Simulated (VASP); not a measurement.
# A slab model of 1T-TaO2 bilayer, AA

Aim: model 1T-TaO2 bilayer, AA by a slab and find how far its highest filled level lies below the vacuum.

Main program and level: VASP 6.6.1; LDA; plane waves and PAW (O, Ta).

Report form: the programs' logs are mostly left out.

### Step 1. Starting point

The cell holds 6 atoms: 4 O and 2 Ta. Cell: a = 3.184 Å, b = 3.184 Å, c = 25.805 Å, α = 90.0°, β = 90.0°, γ = 120.0°. Vacuum lies along c.

As a file:

```xyz
6
Lattice="3.1845 0.0000 0.0000 -1.5922 2.7578 0.0000 0.0000 0.0000 25.8051" Properties=species:S:1:pos:R:3
O     1.5922    0.9193    9.0000
O     0.0000    1.8386   11.4526
O     1.5922    0.9193   14.3526
O     0.0000    1.8386   16.8051
Ta    0.0000    0.0000   10.2263
Ta    0.0000    0.0000   15.5789
```

### Step 2. Surface relaxation

The sheet's cell relaxes in its plane with the atoms, while the vacuum is kept.

File INCAR:

```
SYSTEM = TaO2
PREC = Normal
ENCUT = 520
EDIFF = 1E-05
NELM = 120
ISMEAR = -1
SIGMA = 0.05
LREAL = .FALSE.
ALGO = Fast
GGA = CA
NBANDS = 23
LASPH = .TRUE.
LORBIT = 11
LWAVE = .FALSE.
LCHARG = .FALSE.
KPAR = 2
IBRION = 2
NSW = 40
ISIF = 3
EDIFFG = -0.02
POTIM = 0.4
IDIPOL = 3
LDIPOL = .TRUE.
DIPOL = 0.5 0.5 0.5
LATTICE_CONSTRAINTS = .TRUE. .TRUE. .FALSE.
```

File POSCAR:

```
TaO2
1.0
    3.1844900000      0.0000000000      0.0000000000
   -1.5922450000      2.7578492381      0.0000000000
    0.0000000000      0.0000000000     25.8051393130
O Ta
4 2
Direct
    0.6666666667      0.3333333333      0.3487677354
    0.3333333333      0.6666666667      0.4438096426
    0.6666666667      0.3333333333      0.5561903574
    0.3333333333      0.6666666667      0.6512322646
    0.0000000000      0.0000000000      0.3962886890
    0.0000000000      0.0000000000      0.6037113110
```

File KPOINTS:

```
Automatic mesh
0
Gamma
12 12 1
0 0 0
```

The projector-augmented-wave data sets are O and Ta (LDA family, release 64).

Command:

```
mpirun -np 2 vasp_std
```

The job ended after 99 s (2 MPI ranks of Intel Xeon 6975P-C (Granite Rapids), shared host; peak memory 0.47 GiB).

After so large a change of volume the plane waves of the start cell no longer fit, so the final stress carries a basis-set error. The data set Ta keeps the semicore shell frozen, which is cheaper and a little less accurate. The run keeps the 12 symmetry operations of its start, so it cannot find a distortion of lower symmetry.

The steps of the relaxation:

| step | energy less that of the first step (eV) | largest force (eV/Å) | pressure (GPa) | volume (Å³) |
| --- | --- | --- | --- | --- |
| 1 | 0.0000 | 3.4153 | -13.89 | 226.63 |
| 2 | 0.4835 | 4.5796 | 27.61 | 169.67 |
| 3 | -2.2481 | 0.6733 | -0.96 | 196.18 |
| 4 | -2.2511 | 0.5671 | -0.37 | 195.37 |
| 5 | -2.2506 | 0.4829 | 0.05 | 194.77 |
| 6 | -2.2889 | 0.2340 | 0.22 | 196.72 |
| 7 | -2.3067 | 0.2015 | 0.56 | 199.94 |
| 8 | -2.3074 | 0.1414 | 0.51 | 199.43 |
| 9 | -2.3014 | 0.2199 | -1.20 | 202.30 |
| 10 | -2.3099 | 0.0212 | -0.06 | 200.41 |
| 11 | -2.3099 | 0.0230 | -0.14 | 200.47 |
| 12 | -2.3099 | 0.0206 | -0.12 | 200.44 |
| 13 | -2.3099 | 0.0183 | -0.12 | 200.45 |

| cell as run | before | after | change |
| --- | --- | --- | --- |
| a (Å) | 3.184 | 2.995 | -6.0 % |
| b (Å) | 3.184 | 2.995 | -6.0 % |

The atoms that moved most (Å, along periodic axes as changes of fractional coordinates times the final cell, across vacuum about the mean position):

| atom | dx | dy | dz | length |
| --- | --- | --- | --- | --- |
| O4 | 0.000 | 0.000 | -0.119 | 0.119 |
| O1 | 0.000 | 0.000 | 0.119 | 0.119 |
| O3 | 0.000 | 0.000 | 0.112 | 0.112 |
| O2 | 0.000 | 0.000 | -0.112 | 0.112 |

The relaxed structure:

```
O Ta
1.0
     2.99489    0.00000    0.00000
    -1.49744    2.59365    0.00000
     0.00000    0.00000   25.80514
O Ta
4 2
Direct
  0.66667 0.33333 0.35337
  0.33333 0.66667 0.43945
  0.66667 0.33333 0.56055
  0.33333 0.66667 0.64663
  0.00000 0.00000 0.39641
  0.00000 0.00000 0.60359
```

Numbers from this step:

```yaml
electronic_cycles: 98
electrons: 34
free_energy_toten: -62.7742 eV
energy_at_zero_smearing: -62.7549 eV
fermi_energy: -1.643 eV
metallic: yes
dipole_moment: 0, 0, 0 e·Å
```

The run ended after 13 ionic steps, 2.310 eV below its first step, once forces and stress met EDIFFG = -0.02.

### Step 3. Potential and states of the slab

A static run writes the electrostatic potential without exchange and correlation (LVHAR), which is flat in the vacuum and gives the level to count from. The dipole correction cancels the field that unlike faces would set up across the vacuum.

File INCAR:

```
SYSTEM = TaO2
PREC = Normal
ENCUT = 520
EDIFF = 1E-06
NELM = 120
ISMEAR = -1
SIGMA = 0.05
LREAL = .FALSE.
ALGO = Fast
GGA = CA
NBANDS = 33
LASPH = .TRUE.
LORBIT = 11
LWAVE = .FALSE.
LCHARG = .TRUE.
IDIPOL = 3
LDIPOL = .TRUE.
DIPOL = 0.5 0.5 0.5
LVHAR = .TRUE.
LVACPOTAV = .TRUE.
LELF = .TRUE.
NEDOS = 1500
```

File POSCAR:

```
TaO2
1.0
    2.9948872907      0.0000000000      0.0000000000
   -1.4974436453      2.5936484752      0.0000000000
    0.0000000000      0.0000000000     25.8051393130
O Ta
4 2
Direct
    0.6666666667      0.3333333333      0.3533722950
    0.3333333333      0.6666666667      0.4394530127
    0.6666666667      0.3333333333      0.5605469873
    0.3333333333      0.6666666667      0.6466277050
    0.0000000000      0.0000000000      0.3964056807
    0.0000000000      0.0000000000      0.6035943193
```

KPOINTS is that of step 2.

File KPOINTS_OPT:

```
Line mode
14
Line-mode
Reciprocal
  0.00000000   0.00000000   0.00000000 GAMMA
  0.50000000   0.00000000   0.00000000 M

  0.50000000   0.00000000   0.00000000 M
  0.33333333   0.33333333   0.00000000 K

  0.33333333   0.33333333   0.00000000 K
  0.00000000   0.00000000   0.00000000 GAMMA
```

Command:

```
mpirun -np 2 vasp_std
```

The job ended after 58 s (2 MPI ranks; peak memory 0.46 GiB; 1.9 min of CPU time).

Numbers from this step:

| Item | Value |
| --- | --- |
| electronic cycles | 23 |
| free energy (TOTEN) | -62.7606 eV |
| energy at zero smearing | -62.7412 eV |
| Fermi energy | -1.642 eV |
| DOS at the Fermi level | 4.633 states/eV/cell |
| vacuum levels | 3.833, 3.833 eV |
| work functions of the upper and lower face | 5.475, 5.475 eV |

The electronic bands at the labelled points (eV, zero at the Fermi level; # counts the bands kept):

| point | #9 | #10 | #11 | #12 | #13 | #14 | #15 | #16 |
| --- | --- | --- | --- | --- | --- | --- | --- | --- |
| Γ | -4.06 | -4.06 | -4.06 | -4.06 | 0.14 | 0.14 | 0.14 | 0.14 |
| 0.46 of the way | -4.72 | -4.71 | -4.09 | -3.98 | -0.24 | -0.20 | 1.38 | 1.38 |
| M | -4.63 | -4.61 | -4.60 | -4.45 | -0.76 | -0.72 | 2.65 | 2.68 |
| 0.54 of the way | -5.58 | -5.53 | -4.65 | -4.58 | 0.05 | 0.07 | 2.08 | 2.11 |
| K | -5.45 | -5.45 | -4.84 | -4.77 | 0.95 | 1.01 | 1.54 | 1.54 |
| 0.54 of the way | -5.32 | -5.31 | -4.03 | -3.96 | 0.28 | 0.35 | 0.74 | 0.77 |
| Γ | -4.06 | -4.06 | -4.06 | -4.06 | 0.14 | 0.14 | 0.14 | 0.14 |

Of the projections kept (O, Ta), the largest for each band there; the rest of the weight can lie on other orbitals:

| point | #9 | #10 | #11 | #12 | #13 | #14 | #15 | #16 |
| --- | --- | --- | --- | --- | --- | --- | --- | --- |
| Γ | O 0.94 | O 0.94 | O 0.94 | O 0.94 | Ta 0.95 | Ta 0.95 | Ta 0.95 | Ta 0.95 |
| M | O 0.82 | O 0.82 | O 0.88 | O 0.88 | Ta 0.75 | Ta 0.74 | Ta 0.86 | Ta 0.86 |
| K | O 0.71 | O 0.71 | O 0.78 | O 0.79 | Ta 0.96 | Ta 0.97 | Ta 0.71 | Ta 0.71 |
| Γ | O 0.94 | O 0.94 | O 0.94 | O 0.94 | Ta 0.95 | Ta 0.95 | Ta 0.95 | Ta 0.95 |

The density of states has structure finer than the step of the table below, so its rows give means over 0.5 eV, whole bins alone (the curve runs from -12.0 to 7.90 eV). Peaks (eV: height): total -7.17: 9.30, -5.71: 8.90, -4.55: 7.85, 6.00: 8.82; O s -5.71: 0.189, 4.40: 0.243, 5.35: 0.261, 5.93: 0.377; O p -7.17: 4.52, -5.71: 4.97, -4.99: 3.60, -4.55: 5.36; Ta s -8.70: 0.436, -8.26: 0.484, -7.75: 0.747, -6.44: 0.455; Ta p -7.75: 0.334, -7.24: 0.700, -5.71: 0.856, -4.62: 0.710.

Means over bins of 0.073 eV. Table of density of states by energy, zero at the Fermi level; means over each step; values in states/eV/cell:

| energy (eV) | total | O s | O p | Ta s | Ta p | Ta d |
| --- | --- | --- | --- | --- | --- | --- |
| -9.5 | 2.2e-4 | 0 | 2.6e-5 | 4.5e-5 | 0 | 4.4e-5 |
| -9.0 | 0.431 | 0.00423 | 0.163 | 0.0802 | 0.00231 | 0.132 |
| -8.5 | 1.77 | 0.0220 | 0.688 | 0.300 | 0.0322 | 0.516 |
| -8.0 | 3.46 | 0.0713 | 1.43 | 0.389 | 0.121 | 1.05 |
| -7.5 | 5.58 | 0.0731 | 2.51 | 0.228 | 0.325 | 1.99 |
| -7.0 | 7.40 | 0.0758 | 3.72 | 0.234 | 0.341 | 2.54 |
| -6.5 | 3.90 | 0.0592 | 2.10 | 0.251 | 0.183 | 0.918 |
| -6.0 | 5.11 | 0.0837 | 2.76 | 0.0948 | 0.427 | 1.05 |
| -5.5 | 6.59 | 0.120 | 3.76 | 0.0755 | 0.687 | 1.05 |
| -5.0 | 3.91 | 0.0130 | 2.53 | 0.0460 | 0.403 | 0.364 |
| -4.5 | 6.39 | 0.0392 | 4.39 | 0.0127 | 0.532 | 0.215 |
| -4.0 | 3.38 | 0.0167 | 2.45 | 0.00387 | 0.158 | 0.0332 |
| -3.5 | 0.0138 | 5.6e-5 | 0.0100 | 8.3e-6 | 4.9e-4 | 1.8e-5 |
| -3.0 | 0 | 0 | 0 | 0 | 0 | 0 |
| -2.5 | 0 | 0 | 0 | 0 | 0 | 0 |
| -2.0 | 0 | 0 | 0 | 0 | 0 | 0 |
| -1.5 | 0 | 0 | 0 | 0 | 0 | 0 |
| -1.0 | 0.157 | 0.00145 | 0.0339 | 0.00633 | 6.2e-5 | 0.0990 |
| -0.5 | 2.24 | 0.0172 | 0.487 | 0.0778 | 0.00705 | 1.41 |
| 0.0 | 3.81 | 0.0134 | 0.709 | 0.0571 | 0.0168 | 2.63 |
| 0.5 | 2.52 | 0.00266 | 0.415 | 0.0176 | 0.00971 | 1.84 |
| 1.0 | 2.36 | 0.00161 | 0.396 | 0.0172 | 0.00590 | 1.73 |
| 1.5 | 2.83 | 0.00194 | 0.536 | 0.0153 | 0.00379 | 2.01 |
| 2.0 | 3.84 | 0.00460 | 0.688 | 0.0309 | 0.00216 | 2.80 |
| 2.5 | 4.07 | 0.00459 | 0.461 | 0.0138 | 0.00336 | 3.34 |
| 3.0 | 2.31 | 0.0318 | 0.168 | 0.0472 | 0.00392 | 1.88 |
| 3.5 | 0.398 | 0.0593 | 0.0352 | 0.0794 | 0.00895 | 0.0212 |
| 4.0 | 1.03 | 0.116 | 0.0791 | 0.0955 | 0.0345 | 0.263 |
| 4.5 | 2.13 | 0.189 | 0.180 | 0.0817 | 0.0792 | 0.782 |
| 5.0 | 2.53 | 0.189 | 0.290 | 0.0903 | 0.0859 | 1.11 |
| 5.5 | 4.78 | 0.213 | 0.747 | 0.0663 | 0.0941 | 2.43 |
| 6.0 | 7.28 | 0.305 | 1.18 | 0.0774 | 0.0959 | 3.97 |
| 6.5 | 2.99 | 0.0733 | 0.454 | 0.0707 | 0.0691 | 0.915 |
| 7.0 | 2.19 | 0.0510 | 0.247 | 0.0622 | 0.135 | 0.191 |
| 7.5 | 3.46 | 0.0776 | 0.438 | 0.0985 | 0.296 | 0.322 |

Zero at the Fermi level. The planar average of the electrostatic potential by height:

| height (Å) | planar average of the electrostatic potential (eV) |
| --- | --- |
| 0 | 5.48 |
| 1 | 5.48 |
| 2 | 5.48 |
| 3 | 5.48 |
| 4 | 5.48 |
| 5 | 5.48 |
| 6 | 5.48 |
| 7 | 5.47 |
| 8 | 5.05 |
| 9 | -7.14 |
| 10 | -12.4 |
| 11 | -11.0 |
| 12 | 3.14 |
| 13 | 5.38 |
| 14 | -0.102 |
| 15 | -10.6 |
| 16 | -11.1 |
| 17 | -3.54 |
| 18 | 5.28 |
| 19 | 5.47 |
| 20 | 5.48 |
| 21 | 5.48 |
| 22 | 5.48 |
| 23 | 5.48 |
| 24 | 5.48 |
| 25 | 5.48 |

Density of states in the PAW spheres, an atom over height of the layer and energy from the Fermi level.

Ten even steps from '_' (0.00 states/eV) to '@' (1.63 states/eV), each cell a mean:
```
__++____++__
..%%....%%..
__++____++__
__..____..__
____________
____________
____________
____________
____________
____________
____________
::__::::__::
**..****..**
**::****::**
--::----::--
++++++++++++
++++++++++++
------------
--==----==--
**@@****@@**
==##====##==
--**----**--
```
Columns: height of the layer (Å) from 9.1 to 16.7 (not evenly spaced); rows upwards: energy from the Fermi level (eV) from -7.9 to 0.5.

ELF in the ca plane at fractional y = 0.000, with atoms of Ta within 0.2 Å of it. It is the smooth field of the valence electrons, not physical close to the nuclei.

Ten even steps from '0' (0.00) to '9' (0.67), each cell a mean:
```
00000000000000000001110000111000001110000110
00000000000000000012331002332100013321012332
00000000000000010136764224776200147753125775
00000000000000000258996336998400269984248997
00000000000000000147985225897300158974237986
00000000000000000024542113554100035542113553
00000000000000000001210001221000011210001221
00000000000000000001100000110000001100000110
```
Columns run along c (16.0 Å, from fractional 0.06 to 0.68 of the cell), rows up along a (3.0 Å). Atoms in or near the plane, at fractional coordinates: Ta at (0.40, 0.00), Ta at (0.60, 0.00).

Electrostatic potential energy in the ca plane at fractional y = 0.000, with atoms of Ta within 0.2 Å of it. With pseudopotentials it is smooth inside the atoms' cores, unlike the true potential.

Values in eV, 5 rows by 16 columns, each cell a mean:
```
  4   4   4   4   4   4   3  -8 -27 -17   1   3  -2 -23 -23  -2
  4   4   4   4   4   4   3  -3 -14  -7   2   4   0 -11 -11   0
  4   4   4   4   4   4   3  -2  -6  -4   2   4   1  -5  -6   0
  4   4   4   4   4   4   3  -4 -19 -10   2   4   0 -15 -16   0
  4   4   4   4   4   4   3  -9 -28 -19   1   3  -2 -25 -25  -3
```
Columns run along c (16.0 Å, from fractional 0.06 to 0.68 of the cell; values clipped at the 3rd and 97th percentile), rows up along a (3.0 Å). Atoms in or near the plane, at fractional coordinates: Ta at (0.40, 0.00), Ta at (0.60, 0.00).

Valence density in the ca plane at fractional y = 0.000, with atoms of Ta within 0.2 Å of it. It is the smooth field of the valence electrons, not physical close to the nuclei.

Ten even steps from '0' (0.00 e/Å³) to '9' (0.52 e/Å³), each cell a mean:
```
00000000000000000001256666421000001356666310
00000000000000000001356666531000012466666421
00000000000000000013676556753100014776567742
00000000000000000014897557984100026996468962
00000000000000000014786557873100025886568862
00000000000000000002466666642000013566666531
00000000000000000001356666421000001366666320
00000000000000000001256666421000001356765310
```
Columns run along c (16.0 Å, from fractional 0.06 to 0.68 of the cell), rows up along a (3.0 Å). Atoms in or near the plane, at fractional coordinates: Ta at (0.40, 0.00), Ta at (0.60, 0.00).

The map of layer states is cut here 0.5 eV above the Fermi level, so it leaves out the states above that.

The vacuum level lies 5.47 eV above the Fermi level at the upper face; both faces agree, as the slab has next to no dipole.

The program found no field-free point at its default tolerance, but its printed level agrees with the flat part of the planar average.

On this mesh the fine structure of the density of states is sampling noise, and high empty states may be cut by the number of bands.

### Step 4. The slab in a field, field -0.1

A field across the slab, with the atoms held, gives the electronic response: the dipole changes linearly with the field, and the energy has a linear term from the slab's own dipole and a quadratic one from its polarisability.

File INCAR:

```
SYSTEM = TaO2
PREC = Normal
ENCUT = 520
EDIFF = 1E-06
NELM = 120
ISMEAR = -1
SIGMA = 0.05
LREAL = .FALSE.
ALGO = Fast
GGA = CA
NBANDS = 23
LASPH = .TRUE.
LORBIT = 11
LWAVE = .FALSE.
LCHARG = .FALSE.
KPAR = 2
IDIPOL = 3
LDIPOL = .TRUE.
DIPOL = 0.5 0.5 0.5
EFIELD = -0.1
LVHAR = .TRUE.
```

POSCAR is that of step 3.

KPOINTS is that of step 3.

Command:

```
mpirun -np 2 vasp_std
```

The job ended after 35 s (2 MPI ranks; peak memory 0.43 GiB; 67 s of CPU time).

Numbers from this step:

```
electronic cycles       : 33
free energy (TOTEN)     : -62.7624 eV
energy at zero smearing : -62.7431 eV
dipole moment           : 0, 0, -0.03676 e·Å
```

Zero at the Fermi level. The planar average of the electrostatic potential by height:

| height (Å) | planar average of the electrostatic potential (eV) |
| --- | --- |
| 0 | 5.48 |
| 1 | 4.72 |
| 2 | 4.82 |
| 3 | 4.92 |
| 4 | 5.02 |
| 5 | 5.12 |
| 6 | 5.22 |
| 7 | 5.31 |
| 8 | 4.98 |
| 9 | -7.16 |
| 10 | -12.4 |
| 11 | -11.0 |
| 12 | 3.14 |
| 13 | 5.38 |
| 14 | -0.105 |
| 15 | -10.6 |
| 16 | -11.1 |
| 17 | -3.52 |
| 18 | 5.36 |
| 19 | 5.65 |
| 20 | 5.76 |
| 21 | 5.86 |
| 22 | 5.96 |
| 23 | 6.06 |
| 24 | 6.16 |
| 25 | 6.26 |

Force by atom:

| atom | x (eV/Å) | y (eV/Å) | z (eV/Å) | size |
| --- | --- | --- | --- | --- |
| O1 | 0.0000 | 0.0000 | -0.0168 | 0.0168 |
| O2 | 0.0000 | 0.0000 | 0.0187 | 0.0187 |
| O3 | 0.0000 | 0.0000 | -0.0156 | 0.0156 |
| O4 | 0.0000 | 0.0000 | -0.0490 | 0.0490 |
| Ta5 | 0.0000 | 0.0000 | 0.0513 | 0.0513 |
| Ta6 | 0.0000 | 0.0000 | 0.0112 | 0.0112 |

VASP counts the dipole in electrons times Å, so a positive number points the physical dipole along −c. A positive EFIELD is likewise a physical field along −c.

Energy at zero smearing: -62.74308 eV.

### Step 5. The slab in a field, field 0.1

INCAR: that of step 4 with these lines changed.

```diff
@@ -19,3 +19,3 @@
 DIPOL = 0.5 0.5 0.5
-EFIELD = -0.1
+EFIELD = 0.1
 LVHAR = .TRUE.
```

POSCAR is that of step 4.

KPOINTS is that of step 4.

Command:

```
mpirun -np 2 vasp_std
```

Wall time 34 s (2 MPI ranks); peak memory 0.43 GiB.

This step gave:

| Item | Value |
| --- | --- |
| electronic cycles | 31 |
| Fermi energy | -1.643 eV |
| dipole moment | 0, 0, 0.03709 e·Å |

Zero at the Fermi level. The planar average of the electrostatic potential by height:

height (Å), planar average of the electrostatic potential (eV) and a bar from the least value:
```
        0        5.5 #############################
        1        6.2 ##############################
        2        6.1 ##############################
        3        6.0 ##############################
        4        5.9 ##############################
        5        5.8 #############################
        6        5.7 #############################
        7        5.6 #############################
        8        5.1 ############################
        9       -7.1 ########
       10      -12.4 
       11      -11.0 ##
       12        3.1 #########################
       13        5.4 #############################
       14       -0.1 ####################
       15      -10.6 ###
       16      -11.1 ##
       17       -3.6 ##############
       18        5.2 ############################
       19        5.3 ############################
       20        5.2 ############################
       21        5.1 ############################
       22        5.0 ############################
       23        4.9 ############################
       24        4.8 ############################
       25        4.7 ############################
```

Force by atom:

| atom | x (eV/Å) | y (eV/Å) | z (eV/Å) | size |
| --- | --- | --- | --- | --- |
| O1 | 0.0000 | 0.0000 | 0.0489 | 0.0489 |
| O2 | 0.0000 | 0.0000 | 0.0158 | 0.0158 |
| O3 | 0.0000 | 0.0000 | -0.0191 | 0.0191 |
| O4 | 0.0000 | 0.0000 | 0.0167 | 0.0167 |
| Ta5 | 0.0000 | 0.0000 | -0.0110 | 0.0110 |
| Ta6 | 0.0000 | 0.0000 | -0.0513 | 0.0513 |

Energy at zero smearing: -62.74308 eV.

### Step 6. Derived quantities

This step: slab, LDA; plane waves and PAW (VASP 6.6.1).

No new run; the numbers come from the runs before.

This step gave:

* polarisability per area of the slab or monolayer: 0.6846 Å

VASP counts both for electrons: a positive EFIELD is a field along -c, and a positive dipole, in electrons times A, points along -c. Field, by row:

| EFIELD (eV/Å) | dipole along z (e Å) | energy change (eV) |
| --- | --- | --- |
| -0.1 | -0.03676 | -0.001849 |
| 0 | 0 | 0 |
| 0.1 | 0.03709 | -0.001847 |

The polarisability is the slope of the dipole against the field, as a volume for each unit of area.

### Step 7. Slab, other settings

This step: LDA; plane waves and PAW (O, Ta) (VASP 6.6.1).

The run is repeated with some settings moved, to see what they change.

INCAR: that of step 5 with these lines changed.

```diff
@@ -19,3 +19,4 @@
 DIPOL = 0.5 0.5 0.5
-EFIELD = 0.1
 LVHAR = .TRUE.
+LVACPOTAV = .TRUE.
+NELECT = 33.98
```

POSCAR is that of step 5.

KPOINTS is that of step 5.

Command:

```
mpirun -np 2 vasp_std
```

The job ended after 2.6 s (2 MPI ranks).

The run ended with an error.

VASP's message: “LDIPOL = .TRUE. must be selected only for cubic supercells, since the quadrupole corrections are currently only implemented for this”. No number of this run is used.

Settings moved from the usual: NELECT = 33.98.

NELECT differs from the neutral count, so the cell is charged against a uniform background: another system, not a numerical setting.

### Step 8. Results

* work function of the clean slab: 5.47 eV
* polarisability per area of the slab or monolayer: 0.685 Å

What this shows: The work function is 5.47 eV at both faces. The atom that ends on top (O) moved inwards by 0.12 Å, counted from the mean of all atoms. Spin-orbit coupling is left out, which matters for the heavy elements here.

[Lines on the potential files, build, host, timing and source positions are cut from VASP's logs without a mark.]

[Logs are printed without paths, hosts, clocks, repeated set-up lines and the standing remarks that a program may print on its own settings, such as how far it seeks lower states.]

[Hosts, paths, dates, database ids (printed as entryN), source tags and the programs' standing remarks are cut or masked in the printed files.]

[Runs that stopped without an error message from VASP are left out.]

[In band tables of VASP the shares of atoms and orbitals are scaled to a sum of 1 inside the atoms' spheres.]
